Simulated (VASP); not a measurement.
Consider the following.

```yaml
crystal:
  lattice:
    - [1.13335, -1.96302, 0.00000]
    - [1.13335, 1.96302, 0.00000]
    - [0.00000, 0.00000, 3.55749]
  atoms:
    - { symbol: Be, position: [0.33333, 0.66667, 0.25000] }
    - { symbol: Be, position: [0.66667, 0.33333, 0.75000] }
```

The numbers are results of PBE GGA, VASP's PBE PAW potentials (set 64) (plane waves; VASP), not measurements. Numerical set-up: 480 eV cut-off, 18×18×10 Γ-centred mesh, first-order Methfessel-Paxton smearing of 0.10 eV, potentials Be.

Each row applies one change to this cell, which was relaxed at other settings and keeps the small stress of the first row; at a fixed cut-off the stress holds a Pulay part, so it need not integrate to ΔE exactly. Stress is in GPa, positive when the cell is compressed.

| change | ΔE (meV/atom) | σxx | σyy | σzz | largest shear component, with its sign (GPa) | largest force (eV/Å) |
|---|---|---|---|---|---|---|
| none | 0.0 | -0.90 | -0.90 | 1.90 | 0.00 | 0.000 |
| atom 1 (Be) moved by -0.025 Å along y | 0.6 | -1.56 | -0.24 | 1.94 | 0.00 | 0.092 |
| uniaxial strain of -1.5 % along x | 1.1 | 4.20 | -0.48 | 1.94 | 0.00 | 0.037 |
| isotropic strain of +0.5 % | 0.6 | -2.60 | -2.60 | -0.11 | 0.00 | 0.000 |
| atom 2 (Be) moved by 0.100 Å along z | 20.4 | -0.40 | -0.40 | 3.58 | 0.00 | 0.821 |
| isotropic strain of +2.0 % | 10.3 | -7.15 | -7.15 | -5.54 | 0.00 | 0.000 |
| atom 2 (Be) moved by -0.150 Å along x | 19.8 | -1.14 | -0.57 | 3.16 | 3.87 | 0.532 |
| isotropic strain of +1.0 % | 2.6 | -4.20 | -4.20 | -2.02 | 0.00 | 0.000 |

Failed runs are left out, and for metals the shear rows, which the mesh's noise covers.

The compound is Be in the hcp structure.
